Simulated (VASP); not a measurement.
Calculation: LDA (Ceperley-Alder, Perdew-Zunger), VASP's LDA PAW potentials (set 64) (plane waves; VASP).

Input for VASP

INCAR:
```
# general
SYSTEM  = ZnSiP2
PREC    = Accurate
ENCUT   = 400
LREAL   = .False.   # projection in real space or not
LASPH   = .True.

# electronic loop
EDIFF   = 1E-6
NELM    = 100
ALGO    = Normal
LMAXMIX = 4   # l cut-off of mixed one-centre charges

# smearing
ISMEAR  = 0   # Gaussian
SIGMA   = 0.05   # width (eV)

# ions
IBRION  = 2   # conjugate gradients
NSW     = 60
ISIF    = 3   # ions, shape and volume
EDIFFG  = -0.02   # ionic stop

# output
LWAVE   = .False.
LCHARG  = .False.
```

KPOINTS:
```
kpoints
0
Gamma
  5 5 5
0 0 0
```

**POSCAR**
```
ZnSiP2
1
   -2.6570727226     2.6570727226     5.1719972068
    2.6570727226    -2.6570727226     5.1719972068
    2.6570727226     2.6570727226    -5.1719972068
Zn Si P
2 2 4
Direct
  0.0000000000   0.0000000000   0.0000000000
  0.7500000000   0.2500000000   0.5000000000
  0.5000000000   0.5000000000   0.0000000000
  0.2500000000   0.7500000000   0.5000000000
  0.8750000000   0.8616438074   0.4866438074
  0.1383561926   0.6250000000   0.0133561926
  0.3750000000   0.3883561926   0.5133561926
  0.6116438074   0.1250000000   0.9866438074
```

POTCAR, in this order: Zn Si P (LDA.64 set). Program: vasp_std.

Output of the run:

### OSZICAR
```
       N       E                     dE             d eps       ncg     rms          rms(c)
DAV:   1     0.282853928637E+03    0.28285E+03   -0.19927E+04  1116   0.143E+03
DAV:   2    -0.151804668806E+02   -0.29803E+03   -0.29026E+03  1207   0.325E+02
DAV:   3    -0.432306008667E+02   -0.28050E+02   -0.27884E+02  1347   0.107E+02
DAV:   4    -0.439947688373E+02   -0.76417E+00   -0.76257E+00  1305   0.183E+01
DAV:   5    -0.440151400586E+02   -0.20371E-01   -0.20363E-01  1442   0.290E+00    0.128E+01
DAV:   6    -0.425234036342E+02    0.14917E+01   -0.44160E+00  1492   0.582E+01    0.869E+00
DAV:   7    -0.424235089188E+02    0.99895E-01   -0.34153E+00  1298   0.124E+01    0.393E+00
DAV:   8    -0.423945367596E+02    0.28972E-01   -0.89706E-02  1579   0.202E+00    0.153E+00
DAV:   9    -0.423862952586E+02    0.82415E-02   -0.34928E-02  1599   0.248E+00    0.204E-01
DAV:  10    -0.423858738821E+02    0.42138E-03   -0.32772E-03  1749   0.877E-01    0.158E-01
DAV:  11    -0.423858851810E+02   -0.11299E-04   -0.59087E-04  1347   0.130E-01    0.661E-02
DAV:  12    -0.423858866766E+02   -0.14956E-05   -0.30093E-05  1541   0.456E-02    0.309E-02
DAV:  13    -0.423858891173E+02   -0.24407E-05   -0.54901E-05  1804   0.850E-02    0.137E-02
DAV:  14    -0.423858856559E+02    0.34613E-05   -0.18191E-05  1670   0.577E-02    0.837E-03
DAV:  15    -0.423858855816E+02    0.74368E-07   -0.13469E-06   887   0.697E-03
   1 F= -.42385886E+02 E0= -.42385886E+02  d E =-.423859E+02
       N       E                     dE             d eps       ncg     rms          rms(c)
DAV:   1    -0.423871417581E+02   -0.12561E-02   -0.22539E-02  1453   0.167E+00    0.232E-01
DAV:   2    -0.423864678286E+02    0.67393E-03   -0.39051E-03  1483   0.128E+00    0.111E-01
DAV:   3    -0.423863019020E+02    0.16593E-03   -0.22569E-04  1398   0.202E-01    0.557E-02
DAV:   4    -0.423862471206E+02    0.54781E-04   -0.90918E-05  1635   0.956E-02    0.110E-02
DAV:   5    -0.423862471483E+02   -0.27790E-07   -0.24048E-05  1397   0.717E-02    0.732E-03
DAV:   6    -0.423862472599E+02   -0.11154E-06   -0.40420E-06  1237   0.128E-02
   2 F= -.42386247E+02 E0= -.42386247E+02  d E =-.361678E-03
```

### OUTCAR
```
------------------------ aborting loop because EDIFF is reached ----------------------------------------
  FORCE on cell =-STRESS in cart. coord.  units (eV):
  Direction    XX          YY          ZZ          XY          YZ          ZX
  --------------------------------------------------------------------------------------
  Total       -0.0909479     -0.0909479      0.0985286      0.0000000      0.0000000      0.0000000
  in kB       -0.9964861     -0.9964861      1.0795461      0.0000000      0.0000000      0.0000000
  external PRESSURE =      -0.3044754 kB  Pullay stress =       0.0000000 kB
  volume of cell :      146.23
      direct lattice vectors                 reciprocal lattice vectors
    -2.656337703  2.656337703  5.180900652     0.000000000  0.188229079  0.096508317
     2.656337703 -2.656337703  5.180900652     0.188229079  0.000000000  0.096508317
     2.656337703  2.656337703 -5.180900652     0.188229079  0.188229079  0.000000000
 POSITION                                       TOTAL-FORCE (eV/Angst)
 -----------------------------------------------------------------------------------
      5.31268      0.00000      0.00000         0.000000     -0.000000      0.000000
      0.00000      2.65634      2.59045         0.000000      0.000000     -0.000000
      0.00000      0.00000      5.18090         0.000000     -0.000000     -0.000000
      2.65634      0.00000      2.59045        -0.000000      0.000000     -0.000000
      1.25705      1.32817      6.47613        -0.000549      0.000000      0.000000
      1.32817     -1.25705      3.88568         0.000000      0.000549      0.000000
      1.39929      1.32817      1.29523         0.000549      0.000000      0.000000
      1.32817      3.91339     -1.29523         0.000000     -0.000549      0.000000
 -----------------------------------------------------------------------------------
    total drift:                                0.000007      0.000007      0.000009
  FREE ENERGIE OF THE ION-ELECTRON SYSTEM (eV)
  ---------------------------------------------------
  free  energy   TOTEN  =       -42.3862472599 eV

  energy  without entropy=      -42.3862472599  energy(sigma->0) =      -42.38624726

 reached required accuracy - stopping structural energy minimisation
```
(Selected blocks of OUTCAR.)

File CONTCAR:
```
ZnSiP2
   1.00000000000000
    -2.6563377026518857    2.6563377026518857    5.1809006516435057
     2.6563377026518857   -2.6563377026518857    5.1809006516435057
     2.6563377026518857    2.6563377026518857   -5.1809006516435057
  Zn              Si              P
     2     2     4
Direct
     0.0000000000000000    1.0000000000000000    1.0000000000000000
     0.7500000000000000    0.2500000000000000    0.5000000000000000
     0.5000000000000000    0.5000000000000000    0.0000000000000000
     0.2500000000000000    0.7500000000000000    0.5000000000000000
     0.8750000000000000    0.8616137813360926    0.4866137813360926
     0.1383862186639074    0.6250000000000000    0.0133862186639074
     0.3750000000000000    0.3883862186639074    0.5133862186639074
     0.6116137813360926    0.1250000000000000    0.9866137813360926
```

The compound is ZnSiP2 in the chalcopyrite structure. This run relaxes it. Symmetry was kept, so distortions that lower it aren't found. The start is the result of an earlier pass.
